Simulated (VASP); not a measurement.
Output of a VASP run:

File OSZICAR:
```
...
DAV:   1     0.594823695854E+03    0.59482E+03   -0.24869E+04  1256   0.108E+03
DAV:   2     0.863113437968E+00   -0.59396E+03   -0.56011E+03  1128   0.377E+02
DAV:   3    -0.481691627149E+02   -0.49032E+02   -0.46309E+02  1230   0.123E+02
DAV:   4    -0.498013832699E+02   -0.16322E+01   -0.16133E+01  1192   0.209E+01
DAV:   5    -0.498280457726E+02   -0.26663E-01   -0.26648E-01  1192   0.308E+00    0.209E+01
DAV:   6    -0.492249281770E+02    0.60312E+00   -0.36082E+01  1172   0.530E+01    0.269E+01
DAV:   7    -0.507778586128E+02   -0.15529E+01   -0.35455E+01  1274   0.541E+01    0.295E+01
DAV:   8    -0.463708314082E+02    0.44070E+01   -0.16445E+01  1264   0.291E+01    0.756E+00
DAV:   9    -0.466238362209E+02   -0.25300E+00   -0.11130E+00  1132   0.641E+00    0.427E+00
DAV:  10    -0.466773563167E+02   -0.53520E-01   -0.23646E-01  1200   0.385E+00    0.257E+00
DAV:  11    -0.466938138001E+02   -0.16457E-01   -0.12884E-01  1140   0.210E+00    0.142E+00
DAV:  12    -0.466966176963E+02   -0.28039E-02   -0.63277E-02  1086   0.127E+00    0.575E-01
DAV:  13    -0.466993611894E+02   -0.27435E-02   -0.38290E-02  1088   0.841E-01    0.208E-01
DAV:  14    -0.467008868606E+02   -0.15257E-02   -0.49893E-02  1082   0.799E-01    0.154E-01
DAV:  15    -0.467006639971E+02    0.22286E-03   -0.55155E-02  1084   0.818E-01    0.125E-01
DAV:  16    -0.467010357455E+02   -0.37175E-03   -0.41803E-02  1084   0.703E-01    0.110E-01
DAV:  17    -0.467012567081E+02   -0.22096E-03   -0.57032E-02  1092   0.815E-01    0.113E-01
DAV:  18    -0.467008167592E+02    0.43995E-03   -0.42033E-02  1100   0.685E-01    0.931E-02
DAV:  19    -0.467002716083E+02    0.54515E-03   -0.37027E-02  1092   0.670E-01    0.702E-02
DAV:  20    -0.467001681350E+02    0.10347E-03   -0.29653E-02  1084   0.621E-01    0.651E-02
DAV:  21    -0.467000239320E+02    0.14420E-03   -0.25364E-02  1084   0.573E-01    0.561E-02
DAV:  22    -0.466995173070E+02    0.50663E-03   -0.18300E-02  1084   0.525E-01    0.397E-02
DAV:  23    -0.466991479325E+02    0.36937E-03   -0.74679E-03  1084   0.336E-01    0.249E-02
DAV:  24    -0.466993025117E+02   -0.15458E-03   -0.67089E-03  1084   0.319E-01    0.302E-02
DAV:  25    -0.466992079294E+02    0.94582E-04   -0.74878E-03  1084   0.331E-01    0.251E-02
DAV:  26    -0.466991785439E+02    0.29385E-04   -0.44871E-03  1084   0.258E-01    0.259E-02
DAV:  27    -0.466990880869E+02    0.90457E-04   -0.39015E-03  1084   0.230E-01    0.213E-02
DAV:  28    -0.466989963189E+02    0.91768E-04   -0.15191E-03  1084   0.148E-01    0.124E-02
DAV:  29    -0.466989693285E+02    0.26990E-04   -0.66023E-04  1084   0.106E-01    0.794E-03
DAV:  30    -0.466989649908E+02    0.43377E-05   -0.60112E-04  1092   0.102E-01    0.878E-03
DAV:  31    -0.466989569442E+02    0.80466E-05   -0.25176E-04  1094   0.647E-02    0.613E-03
DAV:  32    -0.466989577843E+02   -0.84012E-06   -0.33744E-04  1084   0.748E-02    0.700E-03
DAV:  33    -0.466989473402E+02    0.10444E-04   -0.10759E-04  1084   0.417E-02    0.378E-03
DAV:  34    -0.466989498049E+02   -0.24647E-05   -0.93238E-05  1084   0.408E-02    0.428E-03
DAV:  35    -0.466989467033E+02    0.31016E-05   -0.58904E-05  1036   0.314E-02    0.308E-03
DAV:  36    -0.466989457354E+02    0.96794E-06   -0.44727E-05   940   0.276E-02    0.288E-03
DAV:  37    -0.466989447602E+02    0.97515E-06   -0.26907E-05   940   0.208E-02    0.238E-03
DAV:  38    -0.466989436910E+02    0.10692E-05   -0.16243E-05   940   0.154E-02    0.147E-03
DAV:  39    -0.466989433402E+02    0.35078E-06   -0.57392E-06   950   0.101E-02
   1 F= -.46698943E+02 E0= -.46683522E+02  d E =-.308421E-01  mag=     0.0000    -0.0000    13.2433
```

**OUTCAR**
```
------------------------ aborting loop because EDIFF is reached ----------------------------------------
  FORCE on cell =-STRESS in cart. coord.  units (eV):
  Direction    XX          YY          ZZ          XY          YZ          ZX
  --------------------------------------------------------------------------------------
  Total       -5.7850127     -5.7850127     -4.4870816     -0.0000004      0.0000000      0.0000000
  in kB      -84.9992843    -84.9992843    -65.9287621     -0.0000052      0.0000000      0.0000000
  external PRESSURE =     -78.6424436 kB  Pullay stress =       0.0000000 kB
  volume of cell :      109.04
      direct lattice vectors                 reciprocal lattice vectors
     4.078000000  0.000000000  0.000000000     0.245218244  0.000000000  0.000000000
     0.000000000  4.078000000  0.000000000     0.000000000  0.245218244  0.000000000
     0.000000000  0.000000000  6.557000000     0.000000000  0.000000000  0.152508769
 POSITION                                       TOTAL-FORCE (eV/Angst)
 -----------------------------------------------------------------------------------
      0.00000      0.00000      0.00000         0.000000      0.000000      0.000000
      2.03900      2.03900      0.00000         0.000000     -0.000000      0.000000
      2.03900      0.00000      1.89956         0.000000      0.000000      0.004980
      0.00000      2.03900      4.65744         0.000000      0.000000     -0.004980
      2.03900      0.00000      4.72563         0.000000      0.000000     -0.044909
      0.00000      2.03900      1.83137        -0.000000      0.000000      0.044909
 -----------------------------------------------------------------------------------
    total drift:                                0.000000     -0.000000      0.000000
  FREE ENERGIE OF THE ION-ELECTRON SYSTEM (eV)
  ---------------------------------------------------
  free  energy   TOTEN  =       -46.6989433402 eV

  energy  without entropy=      -46.6681012086  energy(sigma->0) =      -46.68352227

 total charge

# of ion       s       p       d       tot
------------------------------------------
    1        0.274   6.250   5.104  11.628
    2        0.274   6.250   5.104  11.628
    3        0.282   6.192   5.016  11.490
    4        0.282   6.192   5.016  11.490
    5        1.108   1.305   0.062   2.474
    6        1.108   1.305   0.062   2.474
--------------------------------------------------
tot          3.327  27.493  20.364  51.184

 magnetization (x)

# of ion       s       p       d       tot
------------------------------------------
    1        0.000   0.000   0.000   0.000
    2        0.000   0.000   0.000   0.000
    3       -0.000   0.000   0.000  -0.000
    4       -0.000   0.000   0.000  -0.000
    5       -0.000   0.000   0.000  -0.000
    6        0.000   0.000   0.000   0.000
--------------------------------------------------
tot         -0.000   0.000   0.000  -0.000

 magnetization (y)

# of ion       s       p       d       tot
------------------------------------------
    1       -0.000   0.000  -0.000  -0.000
    2       -0.000   0.000   0.000   0.000
    3        0.000   0.000   0.000   0.000
    4        0.000   0.000  -0.000  -0.000
    5        0.000   0.000   0.000   0.000
    6        0.000   0.000   0.000   0.000
--------------------------------------------------
tot         -0.000   0.000   0.000  -0.000

 magnetization (z)

# of ion       s       p       d       tot
...
```
(Selected blocks of OUTCAR.)

POSCAR:
```
Mn2Sb
1
    4.0780000000     0.0000000000     0.0000000000
    0.0000000000     4.0780000000     0.0000000000
    0.0000000000     0.0000000000     6.5570000000
Mn Sb
4 2
Direct
  0.0000000000   0.0000000000   0.0000000000
  0.5000000000   0.5000000000   0.0000000000
  0.5000000000   0.0000000000   0.2897000000
  0.0000000000   0.5000000000   0.7103000000
  0.5000000000   0.0000000000   0.7207000000
  0.0000000000   0.5000000000   0.2793000000
```

Task: Reconstruct the remaining input files.

Result: One answer among several that fit: the input of the run itself, PBEsol GGA with spin-orbit coupling, plane waves, VASP's PBE PAW potentials (set 64).

### INCAR
```
# general
SYSTEM        = Mn2Sb
PREC          = Accurate
ENCUT         = 300   # plane-wave cut-off (eV)
LREAL         = .FALSE.   # projection in real space or not
LASPH         = .TRUE.   # aspherical one-centre terms

# electronic loop
EDIFF         = 1E-6
NELM          = 100   # most electronic steps
ALGO          = Normal
LMAXMIX       = 4   # l cut-off of mixed one-centre charges

# smearing
ISMEAR        = 0
SIGMA         = 0.1   # width (eV)

# functional
GGA           = PS
GGA_COMPAT    = .FALSE.

# spin
MAGMOM        = 2*0.0 4.0 2*0.0 4.0 2*0.0 4.0 2*0.0 4.0 6*0.0
LSORBIT       = .TRUE.
LNONCOLLINEAR = .TRUE.

# ions
ISIF          = 2   # forces and stress, cell fixed

# output
LWAVE         = .FALSE.
LCHARG        = .FALSE.
LORBIT        = 11
```

KPOINTS:
```
Automatic mesh
0
Gamma
3 3 2
0 0 0
```

POTCAR, in this order: Mn_pv Sb (PBE.64 set). Program: vasp_ncl.

At this cut-off the stress carries a Pulay error, which pulls relaxed volumes low.

The structure comes from a measured Mn2Sb entry (P4/nmm) of the Crystallography Open Database, whose conditions weren't checked. The cell was not relaxed at this level. The k-mesh is coarse (spacing up to 0.51 per Å, 2π included), so the numbers may not be converged in it. The run is one of a series of settings (GGA_COMPAT = .FALSE., ISPIN removed, LNONCOLLINEAR = .TRUE., LSORBIT = .TRUE., MAGMOM = 0.0 0.0 4.0 0.0 0.0 4.0 0.0 0.0 4.0 0.0 0.0 4.0 0.0 0.0 0.0 0.0 0.0 0.0, program vasp_ncl against the base run), some of them coarse on purpose.
